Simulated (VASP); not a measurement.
Runs of VASP 6.6.1 on Ta2CF2. The cell holds a slab with vacuum, 5 atoms: a = 3.252 Å, b = 3.252 Å, c = 34.000 Å, α = 90.00°, β = 90.00°, γ = 120.00°. The cell was built by a generator and needn't be a form met in nature.

| cell | k mesh | mesh quality | gap on the mesh (eV) | largest force (eV/Å) |
| --- | --- | --- | --- | --- |
| P-3m1, 62.27 Å³/atom | 9 × 9 × 1 | not flagged | none | (a) |
| P-3m1, 52.23 Å³/atom | 15 × 15 × 1 | not flagged | none | 0.04 |
| P-3m1, 52.31 Å³/atom | 15 × 15 × 1 | not flagged | none | 0.14 |
| P-3m1, 52.31 Å³/atom | 9 × 9 × 1 | not flagged | none | 0.04 |
| P-3m1, 62.27 Å³/atom | 6 × 6 × 1 | coarse | none | 4.99 |

Alike in all rows: task single point; level PBE+D3(BJ); potentials or basis VASP PAW PBE potentials, release 64 (Ta_pv, C, F); no spin polarisation; cutoff (eV) 520; smearing gaussian 0.1 eV.

Q: Fill in the values left out.

A: (a) 5.03.

Caveats: some runs use coarse meshes.

A k mesh can miss the band edges, and the runs leave out spin-orbit coupling on Ta.

A gap of «none» marks a metal or a gap under the smearing width.

Time and hardware: 5 timed runs behind this (PBE+D3(BJ) single point; inputs of 5 atoms) took 72 s to 4.1 min of wall time each (median 1.9 min), on one MPI rank of Intel Xeon Platinum 8375C (Ice Lake). Launch command: `mpirun -np 1 vasp_std > vasp.out`. The hosts were shared with other jobs.
